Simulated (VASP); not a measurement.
These are LDA (Ceperley-Alder, Perdew-Zunger), VASP's LDA PAW potentials (set 64) (plane waves; VASP) values and carry that method's errors.

VASP ran on this input.

**INCAR**
```
ALGO = Normal
EDIFF = 1E-6
EDIFFG = -0.02
ENCUT = 500
IBRION = 2
ISIF = 3
ISMEAR = 0
LASPH = .TRUE.
LCHARG = .FALSE.
LMAXMIX = 4
LREAL = .FALSE.
LWAVE = .FALSE.
NELM = 100
NSW = 40
PREC = Accurate
PSTRESS = 300
SIGMA = 0.05
SYSTEM = PbS
```

File POSCAR:
```
PbS
1
    0.0000000000     2.7323115408     2.7323115408
    2.7323115408     0.0000000000     2.7323115408
    2.7323115408     2.7323115408     0.0000000000
Pb S
1 1
Direct
  0.0000000000   0.0000000000   0.0000000000
  0.5000000000   0.5000000000   0.5000000000
```

KPOINTS:
```
Automatic mesh
0
Gamma
8 8 8
0 0 0
```

POTCAR, in this order: Pb_d S (LDA.64 set). Program: vasp_std.

What VASP printed:

OSZICAR:
```
       N       E                     dE             d eps       ncg     rms          rms(c)
DAV:   1     0.156636659988E+03    0.15664E+03   -0.99299E+03   832   0.156E+03
DAV:   2     0.215138590832E+01   -0.15449E+03   -0.15081E+03   854   0.370E+02
DAV:   3    -0.955660846634E+01   -0.11708E+02   -0.11402E+02  1070   0.103E+02
DAV:   4    -0.984401177609E+01   -0.28740E+00   -0.28729E+00   894   0.177E+01
DAV:   5    -0.985401125415E+01   -0.99995E-02   -0.99993E-02  1172   0.339E+00    0.793E+00
DAV:   6    -0.953682646308E+01    0.31718E+00   -0.81197E-01  1272   0.962E+00    0.529E+00
DAV:   7    -0.952308057052E+01    0.13746E-01   -0.13394E-01   984   0.250E+00    0.210E+00
DAV:   8    -0.952027903570E+01    0.28015E-02   -0.12829E-02  1078   0.153E+00    0.335E-01
DAV:   9    -0.952009652329E+01    0.18251E-03   -0.98738E-04  1098   0.377E-01    0.114E-01
DAV:  10    -0.952010953690E+01   -0.13014E-04   -0.15699E-04  1004   0.156E-01    0.268E-02
DAV:  11    -0.952010616160E+01    0.33753E-05   -0.31918E-05  1218   0.744E-02    0.244E-02
DAV:  12    -0.952010626337E+01   -0.10177E-06   -0.17686E-06   738   0.107E-02
   1 F= -.18811976E+01 E0= -.18811976E+01  d E =-.188120E+01
       N       E                     dE             d eps       ncg     rms          rms(c)
DAV:   1    -0.150769984697E+02   -0.55569E+01   -0.18106E+02  1046   0.242E+02    0.194E+01
DAV:   2    -0.865336855842E+01    0.64236E+01   -0.14676E+01  1004   0.119E+02    0.549E+00
DAV:   3    -0.788836554818E+01    0.76500E+00   -0.32980E+00  1034   0.428E+01    0.157E+00
DAV:   4    -0.790304412964E+01   -0.14679E-01   -0.14046E-01   952   0.383E+00    0.565E-01
DAV:   5    -0.790802068875E+01   -0.49766E-02   -0.82997E-03  1072   0.140E+00    0.216E-01
DAV:   6    -0.790965742098E+01   -0.16367E-02   -0.24139E-03  1144   0.665E-01    0.677E-02
DAV:   7    -0.790963348139E+01    0.23940E-04   -0.19219E-04   976   0.123E-01    0.509E-02
DAV:   8    -0.790963314366E+01    0.33773E-06   -0.48543E-06  1132   0.271E-02
   2 F= -.15972068E+01 E0= -.15972067E+01  d E =0.283991E+00
       N       E                     dE             d eps       ncg     rms          rms(c)
DAV:   1    -0.120056498596E+02   -0.40960E+01   -0.10305E+02  1016   0.261E+02    0.111E+01
DAV:   2    -0.960805634119E+01    0.23976E+01   -0.59271E+00   992   0.499E+01    0.395E+00
DAV:   3    -0.915008940194E+01    0.45797E+00   -0.20054E+00  1004   0.295E+01    0.690E-01
DAV:   4    -0.915300089556E+01   -0.29115E-02   -0.68556E-02   850   0.310E+00    0.335E-01
DAV:   5    -0.915232297619E+01    0.67792E-03   -0.48240E-03  1100   0.943E-01    0.694E-02
DAV:   6    -0.915234174668E+01   -0.18770E-04   -0.31167E-04  1246   0.199E-01    0.486E-02
DAV:   7    -0.915231905801E+01    0.22689E-04   -0.34760E-05   848   0.422E-02    0.559E-03
DAV:   8    -0.915231875868E+01    0.29933E-06   -0.29781E-06   968   0.405E-02
   3 F= -.19629841E+01 E0= -.19629841E+01  d E =-.817865E-01
       N       E                     dE             d eps       ncg     rms          rms(c)
DAV:   1    -0.913602236045E+01    0.16297E-01   -0.33869E-02  1040   0.400E+00    0.218E-01
DAV:   2    -0.913507879864E+01    0.94356E-03   -0.20248E-03  1004   0.106E+00    0.685E-02
DAV:   3    -0.913492693180E+01    0.15187E-03   -0.63318E-04  1016   0.555E-01    0.131E-02
DAV:   4    -0.913492820383E+01   -0.12720E-05   -0.17343E-05   812   0.448E-02    0.562E-03
DAV:   5    -0.913492844710E+01   -0.24327E-06   -0.11543E-06   676   0.163E-02
   4 F= -.19631251E+01 E0= -.19631251E+01  d E =-.819275E-01
```

OUTCAR:
```
------------------------ aborting loop because EDIFF is reached ----------------------------------------
  FORCE on cell =-STRESS in cart. coord.  units (eV):
  Direction    XX          YY          ZZ          XY          YZ          ZX
  --------------------------------------------------------------------------------------
  Total        7.1607640      7.1607640      7.1607640      0.0000000      0.0000000      0.0000000
  in kB      299.5382179    299.5382179    299.5382179      0.0000000      0.0000000      0.0000000
  external PRESSURE =      -0.4617821 kB  Pullay stress =     300.0000000 kB
  volume of cell :       38.30
      direct lattice vectors                 reciprocal lattice vectors
    -0.000000000  2.675444224  2.675444224    -0.186884853  0.186884853  0.186884853
     2.675444224  0.000000000  2.675444224     0.186884853 -0.186884853  0.186884853
     2.675444224  2.675444224 -0.000000000     0.186884853  0.186884853 -0.186884853
  FREE ENERGIE OF THE ION-ELECTRON SYSTEM (eV)
  ---------------------------------------------------
  free  energy   TOTEN  =        -9.1349284471 eV

  energy  without entropy=       -9.1349284471  energy(sigma->0) =       -9.13492845
  enthalpy is  TOTEN    =        -1.9631251027 eV   P V=        7.1718033444

 reached required accuracy - stopping structural energy minimisation
```
(Selected blocks of OUTCAR.)

File CONTCAR:
```
PbS
   1.00000000000000
    -0.0000000000000000    2.6754442238237810    2.6754442238237810
     2.6754442238237806    0.0000000000000000    2.6754442238237810
     2.6754442238237806    2.6754442238237810   -0.0000000000000000
  Pb              S
     1     1
Direct
     1.0000000000000000    0.0000000000000000    0.0000000000000000
     0.5000000000000000    0.5000000000000000    0.5000000000000000
```

**OUTCAR**
```
 val. band max:        9.9040690650   @ k =  -0.2500   0.1250   0.0000

 cond. band min:      10.6295224398   @ k =  -0.3750   0.1250   0.0000


 Fermi energy:        10.1545538367

 k-point     1 :       0.0000    0.0000    0.0000
  band No.  band energies     occupation
      1      -7.3262      2.00000
      2      -7.3262      2.00000
      3      -7.3197      2.00000
      4      -7.3197      2.00000
      5      -7.3197      2.00000
      6      -6.5669      2.00000
      7       5.0560      2.00000
      8       6.4596      2.00000
      9       6.4596      2.00000
     10       6.4596      2.00000
     11      16.1207      0.00000
     12      16.1207      0.00000
     13      16.1207      0.00000
     14      16.4049      0.00000

 k-point     2 :       0.1250    0.0000    0.0000
  band No.  band energies     occupation
      1      -7.3426      2.00000
      2      -7.3426      2.00000
      3      -7.3216      2.00000
      4      -7.2996      2.00000
      5      -7.2996      2.00000
      6      -6.3572      2.00000
      7       3.6268      2.00000
      8       6.5474      2.00000
      9       6.5474      2.00000
     10       7.6926      2.00000
     11      14.1423      0.00000
     12      14.8542      0.00000
     13      14.8542      0.00000
     14      16.5639      0.00000

 k-point     3 :       0.2500    0.0000    0.0000
  band No.  band energies     occupation
      1      -7.3840      2.00000
      2      -7.3840      2.00000
      3      -7.3311      2.00000
      4      -7.2484      2.00000
      5      -7.2484      2.00000
      6      -5.7506      2.00000
      7       1.6760      2.00000
      8       6.7917      2.00000
      9       6.7917      2.00000
     10       8.9733      2.00000
     11      12.3332      0.00000
     12      13.0938      0.00000
     13      13.0938      0.00000
     14      16.7280      0.00000

 k-point     4 :       0.3750    0.0000    0.0000
  band No.  band energies     occupation
...
```

Energy and stress use the plane-wave basis of the starting cell. Unless said otherwise, spin-orbit coupling is left out, though it shifts the bands of the heavy elements here.

The compound is PbS in the rock salt structure. This run relaxes it under an external pressure of 30 GPa, where real PbS has already left the rock salt structure, so the cell is hypothetical. The band edges are the extremes on the 8 × 8 × 8 mesh only; between its points the gap can be smaller or even close. Symmetry was kept, so distortions that lower it aren't found.
